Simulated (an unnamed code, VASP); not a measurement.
# Ru8F (F/Ru(0001)): VASP beside the unnamed code, part 3 of 3

One calculation is typed for both programs; each brings its own data sets. How far apart do they land? Of the first pair: The structure shown is the start of the unnamed-code relaxation below; VASP solves that cell, so the two are compared at the walk's first step.

VASP 6.6.1 and the unnamed code.

So far. Step 4 (Comparison): The forces differ by 19 meV/Å r.m.s., which is 2.4 % of the r.m.s. force of 0.775 eV/Å (both taken over all components). Where the cell holds vacuum, a pressure given here is an average over it and none of the material. Step 5 (unnamed code: relaxation, PBE): This is the run of step 2 again, met here at its other cell.

## Step 6: VASP: single point, PBE, relaxed atoms in a fixed cell, pair 2

Level of this step: PBE, no spin polarisation; plane waves and PAW (Ru_pv, F) (VASP).

The same cell, functional, mesh and smearing now go to VASP, with its own data sets.

Input file INCAR:

```
SYSTEM = Ru8F
PREC = Accurate
ENCUT = 520
EDIFF = 1E-06
NELM = 120
ISMEAR = -1
SIGMA = 0.1
LREAL = .FALSE.
ALGO = Normal
GGA = PE
NBANDS = 147
LASPH = .TRUE.
LORBIT = 11
LWAVE = .FALSE.
LCHARG = .FALSE.
ISIF = 2
LDIPOL = .TRUE.
IDIPOL = 3
DIPOL = 0.5 0.5 0.494
LVHAR = .TRUE.
GGA_COMPAT = .FALSE.
NELMDL = -8
KPAR = 4
```

Input file POSCAR:

```
Ru8F
1.0
    5.4000000000      0.0000000000      0.0000000000
    2.7000000000      4.6765371804      0.0000000000
    0.0000000000      0.0000000000     25.7747633060
Ru F
16 2
Direct
    0.3333333334      0.3333333333      0.3491787642
    0.0000000000      0.0000000000      0.4321436387
    0.3329584860      0.3340830280      0.5155217369
    0.0013148001      0.9973703999      0.5959712712
    0.3333333334      0.8333333333      0.3491787642
    0.0000000000      0.5000000000      0.4321436387
    0.3343959935      0.8312080129      0.5169234810
    0.0069300208      0.4861399583      0.5965344758
    0.8333333334      0.3333333333      0.3491787642
    0.5000000000      0.0000000000      0.4321436387
    0.8329584860      0.3340830280      0.5155217369
    0.5013148000      0.9973703999      0.5959712712
    0.8333333334      0.8333333333      0.3491787642
    0.5000000000      0.5000000000      0.4321436387
    0.8343959936      0.8312080129      0.5169234810
    0.5069300209      0.4861399583      0.5965344758
    0.1392213414      0.2215573172      0.6614720400
    0.6392213414      0.2215573172      0.6614720400
```

Input file KPOINTS:

```
Automatic mesh
0
Gamma
6 6 1
0 0 0
```

PAW data sets: Ru_pv and F (PBE family, release 64).

Run with:

```bash
mpirun -np 4 vasp_std
```

Log:

```text
[banner, memory and clock lines left out]
running    4 mpi-ranks, on    1 nodes
[...]
[... a notice as in an earlier step ...]

 LDA part: xc-table for (Slater+PW92), standard interpolation
 POSCAR, INCAR and KPOINTS ok, starting setup
[...]
entering main loop
       N       E                     dE             d eps       ncg     rms          rms(c)
DAV:   1     0.253704469202E+04    0.25370E+04   -0.14729E+05  4838   0.153E+03
DAV:   2    -0.522786920688E+02   -0.25893E+04   -0.24884E+04  4132   0.456E+02
DAV:   3    -0.157986586961E+03   -0.10571E+03   -0.10070E+03  4566   0.860E+01
DAV:   4    -0.161151567768E+03   -0.31650E+01   -0.31426E+01  4340   0.128E+01
[...]
DAV:  34    -0.148871847302E+03   -0.43375E-05   -0.23893E-07  2319   0.120E-03    0.864E-04
DAV:  35    -0.148871849638E+03   -0.23360E-05   -0.15687E-07  2375   0.817E-04    0.263E-04
DAV:  36    -0.148871850571E+03   -0.93347E-06   -0.37673E-08  2217   0.394E-04
   1 F= -.14887185E+03 E0= -.14856250E+03  d E =-.618706E+00
```

OUTCAR, selected parts (step 6):

```text
  Total       -1.1787036     -3.2356085     -3.6972618      0.0000000     -0.2434961      0.0000000
  in kB       -2.9013650     -7.9644119     -9.1007659      0.0000000     -0.5993628      0.0000000
  external PRESSURE =      -6.6555143 kB  Pullay stress =       0.0000000 kB

 POSITION                                       TOTAL-FORCE (eV/Angst)
 -----------------------------------------------------------------------------------
      2.70000      1.55885      9.00000         0.000000     -0.024501      0.373508
      0.00000      0.00000     11.13840        -0.000000     -0.118020     -0.534072
      2.70000      1.56235     13.28745         0.000000      0.000820     -0.001187
      2.70000      4.66424     15.36102        -0.000000     -0.018998      0.010141
      4.05000      3.89711      9.00000        -0.000000      0.063652      0.495910
      1.35000      2.33827     11.13840         0.000000      0.071158     -0.350924
      4.05000      3.88718     13.32358         0.000000      0.016486     -0.005402
      1.35000      2.27345     15.37553         0.000000      0.027642     -0.026647
      5.40000      1.55885      9.00000         0.000000     -0.024501      0.373508
      2.70000      0.00000     11.13840        -0.000000     -0.118020     -0.534072
      5.40000      1.56235     13.28745         0.000000      0.000820     -0.001187
      5.40000      4.66424     15.36102        -0.000000     -0.018998      0.010141
      6.75000      3.89711      9.00000        -0.000000      0.063652      0.495910
      4.05000      2.33827     11.13840         0.000000      0.071158     -0.350924
[...]
-----------------------------------------------------------------------------------
    total drift:                               -0.000002      0.001856     -0.000784

  FREE ENERGIE OF THE ION-ELECTRON SYSTEM (eV)
  ---------------------------------------------------
  free  energy   TOTEN  =      -148.8718505713 eV

  energy  without entropy=     -148.2531441827  energy(sigma->0) =     -148.56249738

[... 2 parts as in an earlier step ...]

[... 1 further part left out ...]
[key lines of the parts left out:]
E-fermi :   0.6791
```

## Step 7: Side by side

What differs besides the data sets and the points named for the pairs above, as far as they apply: the data sets hold 270 valence electrons in the unnamed code (on its PAW soft_1 files) and 238 in VASP. Total energies have different zeros and are not compared.

The two programs side by side:

```
                                   quantity  unnamed  VASP  difference
 work function, lower of the two faces (eV)    5.01  5.01        0.00
work function, higher of the two faces (eV)    6.56  6.59       -0.03
```

Forces on 10 of the 18 atoms, those with the largest forces and the largest differences (eV/Å; atoms numbered as in POSCAR):

```
atom        unnamed x, y, z           VASP x, y, z
 Ru1   0.000, -0.024, 0.380   0.000, -0.025, 0.374
 Ru2  0.000, -0.118, -0.534  0.000, -0.118, -0.534
 Ru5    0.000, 0.064, 0.502    0.000, 0.064, 0.496
 Ru8  0.000, -0.008, -0.003   0.000, 0.028, -0.027
 Ru9   0.000, -0.024, 0.380   0.000, -0.025, 0.374
Ru10  0.000, -0.118, -0.534  0.000, -0.118, -0.534
Ru13    0.000, 0.064, 0.502    0.000, 0.064, 0.496
Ru14   0.000, 0.071, -0.350   0.000, 0.071, -0.351
 F17   0.000, 0.001, -0.005   0.000, -0.018, 0.039
 F18   0.000, 0.001, -0.005   0.000, -0.018, 0.039
```

The forces differ by 13 meV/Å r.m.s., which is 7.4 % of the r.m.s. force of 0.174 eV/Å (both taken over all components). Where the cell holds vacuum, a pressure given here is an average over it and none of the material.

## Step 8: Summary of results

- r.m.s. force difference (single point, PBE, start cell, pair 1): 2.4 % of the r.m.s. force
- r.m.s. force difference (single point, PBE, relaxed atoms in a fixed cell, pair 2): 13 meV/Å

What this shows: The r.m.s. force difference is 13 meV/Å (single point, PBE, relaxed atoms in a fixed cell, pair 2), beyond the 12 meV/Å picked in this series as the mark of a large difference. The data sets hold unlike numbers of valence electrons (270 in the unnamed code and 238 in VASP), so part of the differences may come from the potentials. What causes the difference of the single point, PBE, relaxed atoms in a fixed cell, pair 2 pair stays open here. Such differences can come from data sets, numerical settings and the points named under the comparisons, not from the functional's error against experiment.

[Lines on the potential files, build, host, timing and source positions are cut from VASP's logs without a mark.]

[Logs are printed without paths, hosts, clocks, repeated set-up lines and the standing remarks that a program may print on its own settings, such as how far it seeks lower states.]

[Hosts, paths, dates, database ids (printed as entryN), source tags and the programs' standing remarks are cut or masked in the printed files.]

[VASP runs that did not converge can be left out without a line of their own.]
